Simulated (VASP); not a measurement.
All values below come from PBEsol GGA, VASP's PBE PAW potentials (set 64) (plane waves; VASP).

VASP ran on this input.

File KPOINTS:
```
Automatic mesh
0
Gamma
6 6 3
0 0 0
```

File POSCAR:
```
Ca2H3Br
1
    3.8489290977     0.0000000000     0.0000000000
   -1.9244645488     3.3332701944     0.0000000000
   -0.0000000000    -0.0000000000     6.7463339253
Ca H Br
2 3 1
Direct
  0.6666670000   0.3333330000   0.1862252750
  0.3333330000   0.6666670000   0.8137747250
  0.6666670000   0.3333330000   0.8508773891
  0.3333330000   0.6666670000   0.1491226109
  0.0000000000   0.0000000000   0.0000000000
  0.0000000000   0.0000000000   0.5000000000
```

**INCAR**
```
ISIF  =  3
SIGMA  =  0.05
EDIFFG  =  -0.02
LWAVE  =  .FALSE.
LCHARG  =  .FALSE.
IBRION  =  2   ! conjugate gradients
NELM  =  100   ! most electronic steps
ALGO  =  Normal   ! blocked Davidson
SYSTEM  =  Ca2H3Br
LMAXMIX  =  4
ISMEAR  =  0   ! Gaussian
LASPH  =  .TRUE.   ! aspherical one-centre terms
EDIFF  =  1E-6   ! SCF stop (eV)
NSW  =  60   ! most ionic steps
PREC  =  Accurate
LREAL  =  .FALSE.
GGA  =  PS   ! PBEsol
ENCUT  =  400   ! plane-wave cut-off (eV)
```

POTCAR, in this order: Ca_sv H Br (PBE.64 set). Program: vasp_std.

What VASP printed:

### OSZICAR
```
       N       E                     dE             d eps       ncg     rms          rms(c)
DAV:   1     0.211579683446E+03    0.21158E+03   -0.12566E+04   646   0.120E+03
DAV:   2    -0.802035882443E+01   -0.21960E+03   -0.21453E+03   742   0.353E+02
DAV:   3    -0.228073978901E+02   -0.14787E+02   -0.14710E+02  1132   0.731E+01
DAV:   4    -0.233966930918E+02   -0.58930E+00   -0.58853E+00   953   0.138E+01
DAV:   5    -0.234126352764E+02   -0.15942E-01   -0.15940E-01  1049   0.169E+00    0.738E+00
DAV:   6    -0.222701756397E+02    0.11425E+01   -0.12353E+00   757   0.775E+00    0.401E+00
DAV:   7    -0.218403944483E+02    0.42978E+00   -0.20556E+00   809   0.886E+00    0.912E-01
DAV:   8    -0.218575414465E+02   -0.17147E-01   -0.28983E-01   819   0.375E+00    0.477E-01
DAV:   9    -0.218567259332E+02    0.81551E-03   -0.12431E-02   948   0.730E-01    0.202E-01
DAV:  10    -0.218558646860E+02    0.86125E-03   -0.79356E-03   824   0.748E-01    0.115E-01
DAV:  11    -0.218558715762E+02   -0.68902E-05   -0.11402E-03   851   0.241E-01    0.302E-02
DAV:  12    -0.218558610148E+02    0.10561E-04   -0.10984E-04  1134   0.851E-02    0.122E-02
DAV:  13    -0.218558587794E+02    0.22355E-05   -0.17245E-05   846   0.330E-02    0.254E-03
DAV:  14    -0.218558590307E+02   -0.25136E-06   -0.12560E-06   598   0.106E-02
   1 F= -.21855859E+02 E0= -.21855859E+02  d E =-.218559E+02
       N       E                     dE             d eps       ncg     rms          rms(c)
DAV:   1    -0.218560503725E+02   -0.19159E-03   -0.21471E-02   658   0.133E+00    0.716E-02
DAV:   2    -0.218560172926E+02    0.33080E-04   -0.84196E-04   835   0.263E-01    0.363E-02
DAV:   3    -0.218559904667E+02    0.26826E-04   -0.90072E-05  1070   0.760E-02    0.923E-03
DAV:   4    -0.218559910905E+02   -0.62382E-06   -0.73699E-06  1033   0.164E-02
   2 F= -.21855991E+02 E0= -.21855991E+02  d E =-.132060E-03
       N       E                     dE             d eps       ncg     rms          rms(c)
DAV:   1    -0.218562508864E+02   -0.26042E-03   -0.65652E-02   646   0.233E+00    0.125E-01
DAV:   2    -0.218561478192E+02    0.10307E-03   -0.25448E-03   834   0.459E-01    0.632E-02
DAV:   3    -0.218560679623E+02    0.79857E-04   -0.28621E-04  1110   0.134E-01    0.162E-02
DAV:   4    -0.218560692968E+02   -0.13346E-05   -0.20339E-05  1110   0.271E-02    0.978E-03
DAV:   5    -0.218560724358E+02   -0.31390E-05   -0.50734E-06  1067   0.157E-02    0.208E-03
DAV:   6    -0.218560728641E+02   -0.42829E-06   -0.28767E-07   443   0.458E-03
   3 F= -.21856073E+02 E0= -.21856073E+02  d E =-.213833E-03
```

OUTCAR:
```
------------------------ aborting loop because EDIFF is reached ----------------------------------------
  FORCE on cell =-STRESS in cart. coord.  units (eV):
  Direction    XX          YY          ZZ          XY          YZ          ZX
  --------------------------------------------------------------------------------------
  Total        0.0146417      0.0146417     -0.0194065      0.0000000      0.0000000      0.0000000
  in kB        0.2715229      0.2715229     -0.3598830      0.0000000      0.0000000      0.0000000
  external PRESSURE =       0.0610543 kB  Pullay stress =       0.0000000 kB
  volume of cell :       86.40
      direct lattice vectors                 reciprocal lattice vectors
     3.848689127 -0.000000000  0.000000000     0.259828728  0.150012194  0.000000000
    -1.924344563  3.333062373  0.000000000     0.000000000  0.300024388  0.000000000
     0.000000000 -0.000000000  6.735033776    -0.000000000 -0.000000000  0.148477355
 POSITION                                       TOTAL-FORCE (eV/Angst)
 -----------------------------------------------------------------------------------
      1.92435      1.11102      1.25892         0.000000     -0.000000     -0.005867
     -0.00000      2.22204      5.47611        -0.000000      0.000000      0.005867
      1.92435      1.11102      5.73072        -0.000000     -0.000000     -0.004921
     -0.00000      2.22204      1.00431        -0.000000      0.000000      0.004921
     -1.92434      3.33306      0.00000        -0.000000      0.000000      0.000000
     -1.92434      3.33306      3.36752        -0.000000      0.000000      0.000000
 -----------------------------------------------------------------------------------
    total drift:                                0.000000      0.000000      0.000000
  FREE ENERGIE OF THE ION-ELECTRON SYSTEM (eV)
  ---------------------------------------------------
  free  energy   TOTEN  =       -21.8560728641 eV

  energy  without entropy=      -21.8560728641  energy(sigma->0) =      -21.85607286

 reached required accuracy - stopping structural energy minimisation
```
(Selected blocks of OUTCAR.)

File CONTCAR:
```
Ca2H3Br
   1.00000000000000
     3.8486891267420837   -0.0000000000000036    0.0000000000000000
    -1.9243445633210481    3.3330623734882372    0.0000000000000000
     0.0000000000000000   -0.0000000000000000    6.7350337758138545
  Ca              H               Br
     2     3     1
Direct
     0.6666669999999968    0.3333330000000032    0.1869210912934894
     0.3333330000000032    0.6666669999999968    0.8130789087065107
     0.6666669999999968    0.3333330000000032    0.8508822949016889
     0.3333330000000032    0.6666669999999968    0.1491177050983112
     0.0000000000000000    1.0000000000000000    0.0000000000000000
     0.0000000000000000    1.0000000000000000    0.5000000000000000
```

**OUTCAR**
```
 val. band max:        4.0509640310   @ k =   0.0000   0.0000   0.3333

 cond. band min:       5.6562992414   @ k =   0.5000   0.0000   0.3333


 Fermi energy:         4.2836440383

 k-point     1 :       0.0000    0.0000    0.0000
  band No.  band energies     occupation
      1     -36.9703      2.00000
      2     -36.9179      2.00000
      3     -18.3294      2.00000
      4     -18.0136      2.00000
      5     -18.0034      2.00000
      6     -18.0034      2.00000
      7     -17.9373      2.00000
      8     -17.9373      2.00000
      9     -13.0144      2.00000
     10      -2.5959      2.00000
     11      -2.3310      2.00000
     12       0.0635      2.00000
     13       0.0635      2.00000
     14       0.9744      2.00000
     15       3.8637      2.00000
     16       6.1975      0.00000
     17       6.1975      0.00000
     18       6.3241      0.00000
     19       6.3271      0.00000

 k-point     2 :       0.1667    0.0000    0.0000
  band No.  band energies     occupation
      1     -36.9636      2.00000
      2     -36.9174      2.00000
      3     -18.3060      2.00000
      4     -18.0890      2.00000
      5     -18.0186      2.00000
      6     -17.9907      2.00000
      7     -17.9731      2.00000
      8     -17.9406      2.00000
      9     -12.9323      2.00000
     10      -2.3449      2.00000
     11      -2.0918      2.00000
     12      -0.5811      2.00000
     13      -0.0844      2.00000
     14       0.7836      2.00000
     15       2.9326      2.00000
     16       6.2767      0.00000
     17       6.4250      0.00000
     18       6.6392      0.00000
     19       6.6832      0.00000

 k-point     3 :       0.3333    0.0000    0.0000
  band No.  band energies     occupation
      1     -36.9483      2.00000
      2     -36.9181      2.00000
      3     -18.2669      2.00000
      4     -18.1930      2.00000
      5     -18.0497      2.00000
      6     -18.0468      2.00000
      7     -17.9940      2.00000
...
```

The structure comes from a computed database's Ca2H3Br entry (P-3m1); how it stands against other phases isn't given here. This run relaxes it. Symmetry was kept, so distortions that lower it aren't found. The start is the result of an earlier pass. The band edges printed are only the extremes on the 6×6×3 mesh, which has no points on the plane kz = 1/2, so the gap between them is an upper bound to this level's gap.
